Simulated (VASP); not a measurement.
A run of VASP 6.6.1:

INCAR

```
PREC = Accurate ; ENCUT = 520
EDIFF = 1E-6 ; ISMEAR = 1
SIGMA = 0.15 ; LREAL = False
LASPH = True ; NELM = 100
ALGO = Fast ; ISIF = 2
LWAVE = False ; LCHARG = True
GGA = PE ; LELF = True
LVHAR = True ; NBANDS = 37
```

Contents of KPOINTS:

```
Automatic mesh
0
Gamma
  3 3 1
```

Contents of POSCAR:

```
SrLi2GeS4
1.0
   -6.1591940000      0.0000000000      0.0000000000
    2.3416730000      5.6951830000      0.0000000000
    0.0000000000      0.0000000000    -13.4535550000
Ge S Sr Li
1 4 1 2
Direct
    0.8302527276      0.1497837734      0.6771977370
    0.2290073133      0.1751211506      0.6624499621
    0.9244011319      0.6018777623      0.6750377131
    0.7024776589      0.9635184682      0.8232143846
    0.2433473008      0.4038037057      0.9075393827
    0.1153990528      0.8253697906      0.8771500172
    0.4942049907      0.5107187952      0.7760327289
    0.7717917006      0.1783749530      0.9870252881
```

Potentials or basis: VASP PAW PBE potentials, release 64 (Ge_d, S, Sr_sv, Li_sv).

The run is started by

```bash
$ cat potpaw_PBE.64/Ge_d/POTCAR potpaw_PBE.64/S/POTCAR potpaw_PBE.64/Sr_sv/POTCAR potpaw_PBE.64/Li_sv/POTCAR > POTCAR
$ mpirun -np 1 vasp_std > vasp.out
```

Hardware: 1 thread of AMD EPYC 9R45 96-Core Processor (Zen 5), on a shared host.

Estimate the wall time of this run.

Run time: 7.5 min on 1 thread of AMD EPYC 9R45 96-Core Processor (Zen 5), with other jobs on the host, peak memory 0.57 GiB. Counts: scf iterations 79, k points 5.
